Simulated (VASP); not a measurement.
## KAs4PIO6 (a cell with a defect): single point with LDA

KAs4PIO6 (a cell with a defect):

```
CELL_PARAMETERS angstrom
2.67966 4.89783 0.08991
-2.85236 4.99754 0.07468
0.02644 0.16499 9.69148
ATOMIC_POSITIONS crystal
I 0.02444 0.99432 0.01759
As 0.33718 0.37058 0.24491
As 0.65318 0.68020 0.21547
As 0.34798 0.36120 0.76719
As 0.69496 0.64361 0.79410
O 0.49170 0.56555 0.33406
O 0.47611 0.02840 0.30960
O 0.97255 0.50498 0.30931
O 0.01737 0.51267 0.67033
O 0.48094 0.04978 0.69686
O 0.53552 0.52527 0.67590
K 0.02939 0.99779 0.50660
P 0.54482 0.35329 0.01090
```

The cell was built by a generator and needn't be a form met in nature.

```
Program                : VASP 6.6.1
Task                   : single point
Functional             : LDA
Potentials or basis    : VASP PAW LDA potentials, release 64 (I, As, O, K_sv, P)
Cutoff                 : 520 eV
k mesh                 : 3 × 3 × 2
Occupations            : fermi-dirac, width 0.1 eV
Spin                   : no spin polarisation
Dipole correction      : no
Further INCAR settings : ALGO = Fast; EDIFF = 1e-06; NBANDS = 50
```

| Item | Value |
| --- | --- |
| Pressure | -1.3 GPa |
| Largest force | 2.275 eV/Å |
| Band gap on the k mesh | none (metal or under the smearing width) |

Forces on the atoms (eV/Å):
```
I    1.713  0.461  0.068
As   0.219 -0.302  0.018
As  -0.817  0.812  0.030
As  -1.334  0.244  0.433
As  -0.113  0.627 -2.184
O   -0.132 -0.946  0.637
O    0.159  0.278  0.018
O    0.259  0.222  0.356
O   -1.131 -0.581  0.813
O    2.017 -0.760 -0.258
O    0.051  0.193  0.435
K    0.057  0.185  0.033
P   -0.946 -0.433 -0.400
```

Stress tensor (GPa, compression positive):
```
-0.54  1.96  0.55
 1.96 -3.79  1.00
 0.55  1.00  0.37
```

Levels at points of the mesh, in eV from the Fermi level:
```
           k point  band 37  band 38  band 39  band 40  band 41  band 42
(0.00, 0.00, 0.00)    -2.53    -0.94    -0.68     0.15     1.42     1.60
(0.00, 0.00, 0.50)    -2.17    -0.95    -0.71     0.20     1.36     1.65
```

Wall time 2.6 min on 1 thread of Intel(R) Xeon(R) 6975P-C (Granite Rapids), with other jobs on the host, peak memory 0.38 GiB.

Caveat: the k mesh is coarse (spacing up to 0.44 Å⁻¹), so the values aren't converged; an odd number of electrons without spin polarisation forces a metal; a magnetic or distorted state may lie lower. The run has no spin-orbit coupling, so splittings on I are missing.
